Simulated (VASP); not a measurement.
VASP input:

INCAR:
```
SYSTEM = GdN
PREC = Accurate
ENCUT = 520
EDIFF = 1E-6
NELM = 40
ALGO = Normal
LREAL = .FALSE.
LASPH = .TRUE.
ISMEAR = 0
SIGMA = 0.05
GGA = PE
LMAXMIX = 6
LWAVE = .FALSE.
LCHARG = .FALSE.
ISIF = 2
```

### KPOINTS
```
Automatic mesh
0
Gamma
7 7 7
0 0 0
```

**POSCAR**
```
GdN
1
    0.0000000000     2.4900000000     2.4900000000
    2.4900000000     0.0000000000     2.4900000000
    2.4900000000     2.4900000000     0.0000000000
Gd N
1 2
Direct
  0.0000000000   0.0000000000   0.0000000000
  0.5000000000   0.5000000000   0.5000000000
  0.5000000000   0.5000000000   0.5000000000
```

POTCAR, in this order: Gd_3 N (PBE.64 set). Program: vasp_std.

The run wrote:

standard output:
```
...
 Reading from existing POTCAR
 LDA part: xc-table for (Slater+PW92), standard interpolation

 -----------------------------------------------------------------------------
|                                                                             |
|           W    W    AA    RRRRR   N    N  II  N    N   GGGG   !!!           |
|           W    W   A  A   R    R  NN   N  II  NN   N  G    G  !!!           |
|           W    W  A    A  R    R  N N  N  II  N N  N  G       !!!           |
|           W WW W  AAAAAA  RRRRR   N  N N  II  N  N N  G  GGG   !            |
|           WW  WW  A    A  R   R   N   NN  II  N   NN  G    G                |
|           W    W  A    A  R    R  N    N  II  N    N   GGGG   !!!           |
|                                                                             |
|     The distance between some ions is very small. Please check the          |
|     nearest-neighbor list in the OUTCAR file.                               |
|     I HOPE YOU KNOW WHAT YOU ARE DOING!                                     |
|                                                                             |
 -----------------------------------------------------------------------------

 POSCAR, INCAR and KPOINTS ok, starting setup
 WAVECAR not read
 entering main loop
       N       E                     dE             d eps       ncg     rms          rms(c)
DAV:   1    -0.427870398743E+03   -0.42787E+03   -0.12481E+04   672   0.140E+03
DAV:   2    -0.520084483519E+03   -0.92214E+02   -0.90933E+02   565   0.419E+02
DAV:   3    -0.523667125629E+03   -0.35826E+01   -0.35111E+01   675   0.579E+01
DAV:   4    -0.523716604689E+03   -0.49479E-01   -0.49425E-01   595   0.720E+00
DAV:   5    -0.523717572237E+03   -0.96755E-03   -0.96747E-03   687   0.882E-01    0.481E+01
DAV:   6    -0.506316239711E+03    0.17401E+02   -0.10287E+01   550   0.388E+01    0.292E+01
DAV:   7    -0.500740627715E+03    0.55756E+01   -0.14895E+01   615   0.441E+01    0.681E+00
DAV:   8    -0.500695412484E+03    0.45215E-01   -0.11995E+00   575   0.171E+01    0.245E+00
DAV:   9    -0.500659080835E+03    0.36332E-01   -0.78612E-02   565   0.386E+00    0.685E-01
DAV:  10    -0.500653713362E+03    0.53675E-02   -0.39792E-02   610   0.227E+00    0.662E-01
DAV:  11    -0.500652982927E+03    0.73043E-03   -0.33939E-03   603   0.943E-01    0.176E-01
DAV:  12    -0.500652956620E+03    0.26307E-04   -0.55757E-04   550   0.256E-01    0.545E-02
DAV:  13    -0.500652950771E+03    0.58489E-05   -0.18992E-05   615   0.673E-02    0.441E-02
DAV:  14    -0.500652952591E+03   -0.18203E-05   -0.60993E-06   565   0.272E-02    0.931E-03
DAV:  15    -0.500652951981E+03    0.61061E-06   -0.40190E-07   260   0.101E-02

 -----------------------------------------------------------------------------
|                                                                             |
|           W    W    AA    RRRRR   N    N  II  N    N   GGGG   !!!           |
|           W    W   A  A   R    R  NN   N  II  NN   N  G    G  !!!           |
|           W    W  A    A  R    R  N N  N  II  N N  N  G       !!!           |
|           W WW W  AAAAAA  RRRRR   N  N N  II  N  N N  G  GGG   !            |
|           WW  WW  A    A  R   R   N   NN  II  N   NN  G    G                |
|           W    W  A    A  R    R  N    N  II  N    N   GGGG   !!!           |
|                                                                             |
|     Your highest band is occupied at some k-points! Unless you are          |
|     performing a calculation for an insulator or semiconductor, without     |
|     unoccupied bands, you have included TOO FEW BANDS!! Please increase     |
|     the parameter NBANDS in file INCAR to ensure that the highest band      |
|     is unoccupied at all k-points. It is always recommended to include      |
|     a few unoccupied bands to accelerate the convergence of                 |
|     molecular-dynamics runs (even for insulators or semiconductors),        |
|     since the presence of unoccupied bands improves wavefunction            |
|     prediction and helps to suppress 'band-crossings'.                      |
|                                                                             |
 -----------------------------------------------------------------------------

   1 F= -.50065295E+03 E0= -.50065251E+03  d E =-.890191E-03
```

File OUTCAR:
```
------------------------ aborting loop because EDIFF is reached ----------------------------------------
  FORCE on cell =-STRESS in cart. coord.  units (eV):
  Direction    XX          YY          ZZ          XY          YZ          ZX
  --------------------------------------------------------------------------------------
  Total       13.0187856     13.0187856     13.0187856     -0.0000000     -0.0000000      0.0000000
  in kB      675.5430321    675.5430321    675.5430321     -0.0000000     -0.0000000      0.0000000
  external PRESSURE =     675.5430321 kB  Pullay stress =       0.0000000 kB
  volume of cell :       30.88
      direct lattice vectors                 reciprocal lattice vectors
     0.000000000  2.490000000  2.490000000    -0.200803213  0.200803213  0.200803213
     2.490000000  0.000000000  2.490000000     0.200803213 -0.200803213  0.200803213
     2.490000000  2.490000000  0.000000000     0.200803213  0.200803213 -0.200803213
 POSITION                                       TOTAL-FORCE (eV/Angst)
 -----------------------------------------------------------------------------------
      0.00000      0.00000      0.00000         0.000000      0.000000     -0.000000
      2.49000      2.49000      2.49000        -0.000000     -0.000000      0.000000
      2.49000      2.49000      2.49000         0.000000     -0.000000     -0.000000
 -----------------------------------------------------------------------------------
    total drift:                                0.000000      0.000000      0.000000
  FREE ENERGIE OF THE ION-ELECTRON SYSTEM (eV)
  ---------------------------------------------------
  free  energy   TOTEN  =      -500.6529519806 eV

  energy  without entropy=     -500.6520617898  energy(sigma->0) =     -500.65250689
```
(Selected blocks of OUTCAR.)

Question: Read input and log: which fault does this run have?
(A) POTCAR lists the elements in another order than POSCAR
(B) one atom is typed twice, on or next to the same site
(C) NELM is too small, so the electronic loop ends before EDIFF is met
(D) NSW = 0, so the ions never move

Answer: B, one atom is typed twice, on or next to the same site. The run ends without an error.

To mend it, correct POSCAR.
**POSCAR**
```
GdN
1
    0.0000000000     2.4900000000     2.4900000000
    2.4900000000     0.0000000000     2.4900000000
    2.4900000000     2.4900000000     0.0000000000
Gd N
1 1
Direct
  0.0000000000   0.0000000000   0.0000000000
  0.5000000000   0.5000000000   0.5000000000
```
The mended run (PBE GGA, plane waves, VASP's PBE PAW potentials (set 64)) converges, and its OSZICAR ends with
```
   1 F= -.16159022E+02 E0= -.16158817E+02  d E =-.410122E-03
```

The electron count is odd and the run is not spin-polarised, which forces a metal. VASP warned that the highest band is occupied, so more bands are needed. The 4f electrons are frozen in the core of the lanthanide potential, so 4f levels, which can set the real gap, and their magnetism are missing.
